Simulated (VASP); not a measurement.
Calculation: HSE06 screened hybrid, VASP's PBE PAW potentials (set 64) (plane waves; VASP 6.6.1).

A VASP calculation is set up with these files.

### POSCAR
```
Ga36HN36
1
    4.8683178927    -8.4321738171     0.0000000000
    4.8683178927     8.4321738171     0.0000000000
    0.0000000000     0.0000000000    10.5562839806
Ga N H
36 36 1
Direct
  0.2245440302   0.1111151247   0.2482696672
  0.1144163405   0.2239540278   0.0008622618
  0.2255124400   0.0995547638   0.7567424162
  0.1064565748   0.2201463418   0.4854212800
  0.2244393877   0.4470521120   0.2481362511
  0.1111230510   0.5575989658   0.0015570180
  0.2255114326   0.4597017694   0.7568417835
  0.1110685124   0.5561297040   0.4990126124
  0.2246489679   0.7791504634   0.2503390958
  0.1113380782   0.8871369825   0.0015823959
  0.2246375057   0.7791359452   0.7497798651
  0.1111581501   0.8885691874   0.4990187280
  0.5575625248   0.1121846810   0.2495330560
  0.4474784816   0.2231644090   0.0004127532
  0.5583536627   0.1122253844   0.7493455607
  0.4442679228   0.2216428366   0.4991970391
  0.5567552148   0.4451972414   0.2501488987
  0.4475040415   0.5578703076   0.0005061954
  0.5559077555   0.4447458615   0.7506675705
  0.4443110838   0.5562390964   0.4991203123
  0.5575575160   0.7790929332   0.2495728504
  0.4463273320   0.8898787794   0.9996132194
  0.5583046906   0.7796000041   0.7492761406
  0.4449346453   0.8893572370   0.4994924780
  0.8892999928   0.1115184166   0.2471687107
  0.7797268139   0.2241003876   0.9992367903
  0.8813470088   0.1074511238   0.7518286020
  0.7776298848   0.2232449781   0.4981326333
  0.8900091408   0.4457062744   0.2496994352
  0.7780373539   0.5558356911   0.9997071102
  0.8891512964   0.4466107302   0.7499168527
  0.7772976963   0.5554350009   0.4994693382
  0.8901307084   0.7781234149   0.2497504953
  0.7797690460   0.8891682879   0.9992685593
  0.8892757248   0.7761522401   0.7499655128
  0.7776647779   0.8880224204   0.4981808872
  0.2220927926   0.1106714620   0.4365879575
  0.1128200968   0.2232149422   0.1885517361
  0.2235814029   0.1104338817   0.9412151496
  0.1332297441   0.2334339829   0.6807256402
  0.2221829986   0.4452001375   0.4365021591
  0.1119142533   0.5570521429   0.1885804366
  0.2235644855   0.4467103873   0.9412439852
  0.1102179801   0.5578595068   0.6873513905
  0.2231912314   0.7784148563   0.4381731988
  0.1120000657   0.8885669131   0.1886121274
  0.2241738064   0.7788199356   0.9377862789
  0.1103531878   0.8860792535   0.6874229962
  0.5558588513   0.1117347716   0.4377283754
  0.4463986070   0.2230568820   0.1878568735
  0.5581180627   0.1121783787   0.9370804920
  0.4441351774   0.2210956914   0.6885852900
  0.5547843197   0.4442380156   0.4384261503
  0.4464020481   0.5570057196   0.1879326133
  0.5559211958   0.4447884211   0.9380543861
  0.4439669222   0.5565263901   0.6885242243
  0.5558722199   0.7779659765   0.4377605613
  0.4462407979   0.8899603768   0.1876221175
  0.5581641775   0.7794627855   0.9370779947
  0.4468369792   0.8901931447   0.6875902166
  0.8853514849   0.1094627685   0.4356784081
  0.7793725336   0.2233915280   0.1868287321
  0.8935283744   0.1135284792   0.9362480488
  0.7825628336   0.2242166511   0.6866792965
  0.8891233171   0.4450855253   0.4377073806
  0.7782990897   0.5559985749   0.1878108107
  0.8900038214   0.4456588626   0.9375434243
  0.7764039076   0.5549756565   0.6874178326
  0.8891351202   0.7776519454   0.4377200688
  0.7793181177   0.8896446046   0.1868975406
  0.8901417563   0.7780134567   0.9376548704
  0.7825531769   0.8918378773   0.6867094419
  0.2501042747   0.2918749888   0.6507724170
```

KPOINTS:
```
Automatic mesh
0
Gamma
1 1 1
0 0 0
```

### INCAR
```
SYSTEM = Ga36HN36
PREC = Normal
ENCUT = 400
EDIFF = 1E-5
NELM = 50
ALGO = Normal
LREAL = Auto
LASPH = .TRUE.
ISMEAR = 0
SIGMA = 0.05
GGA = PE
LMAXMIX = 4
LWAVE = .FALSE.
LCHARG = .FALSE.
NELMIN = 4
ISYM = 0
NELECT = 287.0
ISPIN = 2
NUPDOWN = 1
MAGMOM = 73*0.0137
LORBIT = 10
HFSCREEN = 0.2
AEXX = 0.25
LHFCALC = .TRUE.
PRECFOCK = Fast
ISIF = 0
```

POTCAR, in this order: Ga N H (PBE.64 set). Program: vasp_gam. Read from the step before: WAVECAR.

The resulting files:

OUTCAR:
```
 ion  position               nearest neighbor table
   1  0.225  0.111  0.248-  50 1.98  46 1.98  37 1.99  38 1.99   4 3.15  10 3.22   2 3.22  14 3.22
                            16 3.23   9 3.23  13 3.24  17 3.24  12 3.24  33 3.25  25 3.27   5 3.27
   2  0.114  0.224  0.001-  39 1.98  43 1.98  38 1.98  63 1.98   5 3.22   1 3.22  25 3.22  14 3.25
                            18 3.25   3 3.25   7 3.25  34 3.26  26 3.26  10 3.26   6 3.26  27 3.28
   3  0.226  0.100  0.757-  48 1.94  39 1.95  52 1.98  40 2.08  73 2.09  11 3.12  10 3.15  15 3.18
                            14 3.18  35 3.21  12 3.25   2 3.25  16 3.29  19 3.29
   4  0.106  0.220  0.485-  61 1.94  41 1.97  37 1.97  40 2.07  73 2.12  25 3.11   1 3.15   5 3.15
                            28 3.22  36 3.22   8 3.25  12 3.25  20 3.28  16 3.29
   5  0.224  0.447  0.248-  54 1.98  42 1.98  41 1.99  38 1.99   4 3.15   6 3.22   2 3.22  18 3.22
                             9 3.23  20 3.23  21 3.24  17 3.24   8 3.25  29 3.25  25 3.27   1 3.27
   6  0.111  0.558  0.002-  42 1.97  67 1.98  47 1.98  43 1.99   7 3.14  10 3.21  29 3.22   5 3.22
                             9 3.22  30 3.23  26 3.24  11 3.25  31 3.25  22 3.25   2 3.26  18 3.27
   7  0.226  0.460  0.757-  44 1.95  43 1.95  56 1.98  40 2.08  73 2.09  11 3.12   6 3.14  23 3.18
                            18 3.18  31 3.21   8 3.25   2 3.25  20 3.29  19 3.29
   8  0.111  0.556  0.499-  65 1.98  45 1.98  41 1.99  44 1.99  29 3.23   9 3.23  12 3.24  31 3.24
                            28 3.24  20 3.24   5 3.25  32 3.25  11 3.25  24 3.25   7 3.25   4 3.25
   9  0.225  0.779  0.250-  58 1.98  46 1.98  45 1.98  42 1.98  24 3.22  10 3.22   6 3.22  12 3.23
                             8 3.23   5 3.23   1 3.23  22 3.24  21 3.24  13 3.24  33 3.25  29 3.25
  10  0.111  0.887  0.002-  46 1.97  47 1.98  71 1.98  39 1.99   3 3.15   6 3.21  33 3.22   1 3.22
                             9 3.22  30 3.24  34 3.24  11 3.25  22 3.25  35 3.25   2 3.26  14 3.27
  11  0.225  0.779  0.750-  48 1.98  44 1.98  47 1.98  60 1.99   7 3.12   3 3.12  24 3.23  22 3.23
                            15 3.25  23 3.25  12 3.25   8 3.25  10 3.25   6 3.25  35 3.25  31 3.25
  12  0.111  0.889  0.499-  45 1.98  69 1.98  37 1.99  48 1.99  33 3.22   9 3.23   8 3.24  35 3.24
                            16 3.24  36 3.24   1 3.24  24 3.25  11 3.25  32 3.25   3 3.25   4 3.25
  13  0.558  0.112  0.250-  50 1.98  62 1.98  58 1.98  49 1.99  28 3.21  14 3.22  25 3.23  22 3.24
                            16 3.24   1 3.24  26 3.24  24 3.24   9 3.24  29 3.24  21 3.24  17 3.25
  14  0.447  0.223  0.000-  50 1.98  55 1.98  51 1.98  39 1.99   3 3.18   1 3.22  13 3.22  30 3.23
                            26 3.23  19 3.23  17 3.23  22 3.24  15 3.24   2 3.25  18 3.26  10 3.27
  15  0.558  0.112  0.749-  51 1.98  60 1.98  52 1.99  64 2.00  27 3.17   3 3.18  26 3.23  28 3.23
                            23 3.24  31 3.24  24 3.24  22 3.24  14 3.24  16 3.24  11 3.25  19 3.25
  16  0.444  0.222  0.499-  49 1.98  53 1.98  37 1.99  52 2.00   1 3.23  17 3.23  13 3.24  28 3.24
                            24 3.24  12 3.24  15 3.24  32 3.25  19 3.25  20 3.26   4 3.29   3 3.29
  17  0.557  0.445  0.250-  66 1.98  54 1.99  50 1.99  53 1.99  32 3.22  18 3.23  14 3.23  20 3.23
                            16 3.23  30 3.24  29 3.24  33 3.24   1 3.24   5 3.24  13 3.25  21 3.25
  18  0.448  0.558  0.001-  54 1.98  55 1.98  59 1.98  43 1.99   7 3.18   5 3.22  21 3.22  30 3.23
                            34 3.23  19 3.23  17 3.23  22 3.24  23 3.24   2 3.25  14 3.26   6 3.27
  19  0.556  0.445  0.751-  68 1.98  55 1.98  52 2.00  56 2.00  30 3.23  14 3.23  18 3.23  31 3.24
                            35 3.24  32 3.24  23 3.25  15 3.25  16 3.25  20 3.25   3 3.29   7 3.29
  20  0.444  0.556  0.499-  57 1.98  53 1.98  41 1.99  56 2.00   5 3.23  17 3.23  21 3.24  36 3.24
                            24 3.24  23 3.24   8 3.24  32 3.25  19 3.25  16 3.26   4 3.28   7 3.29
  21  0.558  0.779  0.250-  54 1.98  70 1.98  58 1.98  57 1.99  36 3.21  18 3.22  25 3.23  22 3.24
                            20 3.24   5 3.24  24 3.24  34 3.24   9 3.24  33 3.24  13 3.24  17 3.25
  22  0.446  0.890  1.000-  47 1.98  58 1.98  59 1.99  51 1.99  11 3.23  21 3.24  13 3.24  18 3.24
                            14 3.24  15 3.24  23 3.24   9 3.24  10 3.25   6 3.25  34 3.25  26 3.25
  23  0.558  0.780  0.749-  60 1.98  59 1.98  56 1.99  72 2.00  27 3.17   7 3.18  36 3.23  34 3.23
                            15 3.24  24 3.24  35 3.24  22 3.24  20 3.24  18 3.24  11 3.25  19 3.25
  24  0.445  0.889  0.499-  45 1.98  57 1.98  49 1.99  60 1.99   9 3.22  11 3.23  16 3.24  15 3.24
                            21 3.24  23 3.24  13 3.24  20 3.24  28 3.25  12 3.25  36 3.25   8 3.25
  25  0.889  0.112  0.247-  62 1.98  70 1.98  38 1.98  61 1.99   4 3.11  26 3.22   2 3.22  34 3.22
                            13 3.23  21 3.23  33 3.25  29 3.25  28 3.25  36 3.25   5 3.27   1 3.27
  26  0.780  0.224  0.999-  67 1.98  62 1.98  51 1.98  63 2.01  27 3.20  25 3.22  14 3.23  15 3.23
                            31 3.23   6 3.24  29 3.24  30 3.24  13 3.24  22 3.25   2 3.26  34 3.26
  27  0.881  0.107  0.752-  64 1.95  72 1.95  63 1.95  40 2.25  15 3.17  23 3.17  26 3.20  34 3.20
                            36 3.26  28 3.26  31 3.27  35 3.27   2 3.28
  28  0.778  0.223  0.498-  49 1.98  65 1.98  61 1.98  64 1.99  13 3.21   4 3.22  29 3.22  15 3.23
                            32 3.24  16 3.24   8 3.24  24 3.25  25 3.25  27 3.26  31 3.26  36 3.26
  29  0.890  0.446  0.250-  42 1.98  66 1.98  65 1.98  62 1.99   6 3.22  28 3.22   8 3.23  32 3.24
                            30 3.24  33 3.24  26 3.24  13 3.24  17 3.24   5 3.25  25 3.25   9 3.25
  30  0.778  0.556  1.000-  55 1.98  71 1.98  67 1.98  66 1.99  35 3.23  31 3.23  19 3.23  18 3.23
                            14 3.23   6 3.23  10 3.24  17 3.24  29 3.24  34 3.24  33 3.24  26 3.24
  31  0.889  0.447  0.750-  44 1.98  68 1.98  67 1.98  64 1.99  35 3.21   7 3.21  30 3.23  26 3.23
                            32 3.23  19 3.24  15 3.24   8 3.24   6 3.25  11 3.25  28 3.26  27 3.27
  32  0.777  0.555  0.499-  65 1.98  53 1.98  69 1.98  68 1.98  17 3.22  31 3.23  35 3.23  29 3.24
                            28 3.24  36 3.24  33 3.24  19 3.24  20 3.25  16 3.25   8 3.25  12 3.25
  33  0.890  0.778  0.250-  46 1.98  66 1.98  69 1.98  70 1.99  10 3.22  36 3.22  12 3.22  29 3.24
                            32 3.24  34 3.24  30 3.24  21 3.24  17 3.24   1 3.25  25 3.25   9 3.25
  34  0.780  0.889  0.999-  71 1.98  59 1.98  70 1.98  63 2.01  27 3.20  25 3.22  18 3.23  35 3.23
                            23 3.23  33 3.24  30 3.24  10 3.24  21 3.24  22 3.25   2 3.26  26 3.26
  35  0.889  0.776  0.750-  48 1.98  68 1.98  71 1.98  72 1.99  31 3.21   3 3.21  30 3.23  34 3.23
                            32 3.23  19 3.24  23 3.24  12 3.24  10 3.25  11 3.25  36 3.26  27 3.27
  36  0.778  0.888  0.498-  57 1.98  69 1.98  61 1.98  72 1.99  21 3.21   4 3.22  33 3.22  23 3.23
                            32 3.24  20 3.24  12 3.24  24 3.25  25 3.25  27 3.26  35 3.26  28 3.26
  37  0.222  0.111  0.437-   4 1.97  12 1.99  16 1.99   1 1.99
  38  0.113  0.223  0.189-   2 1.98  25 1.98   5 1.99   1 1.99
...
```

### OSZICAR
```
       N       E                     dE             d eps       ncg     rms          rms(c)
DAV:   1    -0.536368998547E+03   -0.53637E+03   -0.22461E+01   732   0.123E+01    0.962E+00
DAV:   2    -0.536569400834E+03   -0.20040E+00   -0.73796E-01   858   0.149E+00    0.658E+00
DAV:   3    -0.536523791524E+03    0.45609E-01   -0.25518E-02   840   0.412E-01    0.383E+00
DAV:   4    -0.536503715506E+03    0.20076E-01   -0.16131E-02   834   0.249E-01    0.217E+00
DAV:   5    -0.536497672090E+03    0.60434E-02   -0.41412E-03   843   0.127E-01    0.120E+00
DAV:   6    -0.536495465608E+03    0.22065E-02   -0.90556E-04   834   0.700E-02    0.672E-01
DAV:   7    -0.536494715684E+03    0.74992E-03   -0.34590E-04   840   0.454E-02    0.373E-01
DAV:   8    -0.536494474323E+03    0.24136E-03   -0.11984E-04   840   0.269E-02    0.207E-01
DAV:   9    -0.536494400669E+03    0.73654E-04   -0.47052E-05   651   0.155E-02    0.114E-01
DAV:  10    -0.536494381147E+03    0.19522E-04   -0.18847E-05   492   0.942E-03    0.625E-02
DAV:  11    -0.536494377464E+03    0.36827E-05   -0.81293E-06   438   0.578E-03
   1 F= -.53649438E+03 E0= -.53649438E+03  d E =-.517284E-07  mag=     1.0000
```

OUTCAR:
```
------------------------ aborting loop because EDIFF is reached ----------------------------------------
  volume of cell :      866.68
      direct lattice vectors                 reciprocal lattice vectors
     4.868317893 -8.432173817  0.000000000     0.102704879 -0.059296690  0.000000000
     4.868317893  8.432173817  0.000000000     0.102704879  0.059296690  0.000000000
     0.000000000  0.000000000 10.556283981     0.000000000  0.000000000  0.094730305
  FREE ENERGIE OF THE ION-ELECTRON SYSTEM (eV)
  ---------------------------------------------------
  free  energy   TOTEN  =      -536.4943774643 eV

  energy  without entropy=     -536.4943774125  energy(sigma->0) =     -536.49437744

  exchange ACFDT corr.  =         0.00000000  see jH, gK, PRB 81, 115126

 total charge

# of ion       s       p       d       tot
------------------------------------------
    1        1.007   1.389   0.379   2.774
    2        1.005   1.386   0.381   2.772
    3        1.021   1.384   0.380   2.785
    4        1.015   1.388   0.384   2.788
    5        1.007   1.389   0.379   2.775
    6        1.008   1.394   0.382   2.784
    7        1.021   1.384   0.379   2.785
    8        1.004   1.382   0.378   2.765
    9        1.007   1.389   0.379   2.775
   10        1.008   1.394   0.382   2.784
   11        1.009   1.397   0.384   2.789
   12        1.004   1.382   0.378   2.764
   13        1.007   1.384   0.376   2.767
   14        1.006   1.387   0.379   2.773
   15        1.004   1.377   0.374   2.756
   16        1.005   1.380   0.375   2.760
   17        1.006   1.383   0.376   2.765
   18        1.006   1.388   0.379   2.773
   19        1.005   1.381   0.376   2.762
   20        1.005   1.380   0.375   2.760
   21        1.007   1.385   0.377   2.768
   22        1.005   1.381   0.376   2.762
   23        1.004   1.377   0.374   2.755
   24        1.006   1.386   0.379   2.771
   25        1.009   1.395   0.382   2.785
   26        1.006   1.381   0.376   2.763
   27        1.015   1.278   0.352   2.645
   28        1.006   1.391   0.382   2.780
   29        1.007   1.385   0.377   2.769
   30        1.006   1.387   0.378   2.771
   31        1.006   1.390   0.382   2.778
   32        1.006   1.385   0.379   2.769
   33        1.006   1.385   0.377   2.768
   34        1.006   1.381   0.376   2.763
   35        1.006   1.389   0.382   2.776
   36        1.006   1.391   0.382   2.780
   37        1.226   2.449   0.000   3.675
   38        1.227   2.444   0.000   3.671
   39        1.226   2.453   0.000   3.679
   40        1.235   2.518   0.000   3.753
   41        1.226   2.449   0.000   3.675
   42        1.227   2.449   0.000   3.676
   43        1.226   2.453   0.000   3.679
   44        1.226   2.457   0.000   3.684
   45        1.226   2.450   0.000   3.675
   46        1.227   2.449   0.000   3.676
   47        1.226   2.447   0.000   3.673
   48        1.226   2.458   0.000   3.684
   49        1.226   2.448   0.000   3.674
   50        1.227   2.447   0.000   3.674
   51        1.227   2.446   0.000   3.673
   52        1.227   2.442   0.000   3.669
   53        1.227   2.445   0.000   3.671
   54        1.227   2.447   0.000   3.674
   55        1.226   2.449   0.000   3.675
   56        1.227   2.442   0.000   3.669
   57        1.226   2.448   0.000   3.674
   58        1.228   2.443   0.000   3.670
   59        1.227   2.446   0.000   3.673
   60        1.226   2.447   0.000   3.673
   61        1.226   2.458   0.000   3.684
   62        1.227   2.446   0.000   3.673
   63        1.227   2.442   0.000   3.669
   64        1.227   2.446   0.000   3.673
   65        1.226   2.449   0.000   3.675
   66        1.227   2.445   0.000   3.672
   67        1.226   2.448   0.000   3.675
   68        1.225   2.453   0.000   3.678
   69        1.226   2.449   0.000   3.675
   70        1.227   2.446   0.000   3.673
   71        1.226   2.448   0.000   3.674
   72        1.227   2.446   0.000   3.673
   73        0.616   0.093   0.000   0.709
--------------------------------------------------
tot         81.053 138.076  13.605 232.734

 magnetization (x)

# of ion       s       p       d       tot
------------------------------------------
    1       -0.003  -0.002   0.006   0.001
    2       -0.002  -0.002   0.003  -0.001
    3       -0.001  -0.002   0.002  -0.001
    4       -0.002  -0.001   0.004   0.001
    5       -0.003  -0.002   0.006   0.001
    6       -0.002  -0.003   0.004  -0.001
    7       -0.001  -0.002   0.002  -0.001
    8       -0.002  -0.001   0.004   0.001
    9       -0.003  -0.002   0.006   0.001
   10       -0.002  -0.003   0.004  -0.001
   11       -0.001  -0.002   0.002  -0.001
   12       -0.002  -0.001   0.004   0.001
...
```
(Selected blocks of OUTCAR.)

The cell is charged, with a uniform compensating background. The supercell is sampled at Γ alone, which is coarse: total energies, pressure and levels can be off, energies of defects by several tenths of an eV.

The cell is a supercell with a defect, built from GaN (wurtzite): H_i, charge +2. The defect itself doesn't hold the second positive charge: the unpaired spin is spread over the nitrogen atoms of the whole cell, with none on H, so this is H⁺ bound to a nitrogen atom plus a delocalised hole in the valence band, not a localised +2 state. The cell's shape comes from a PBE relaxation.
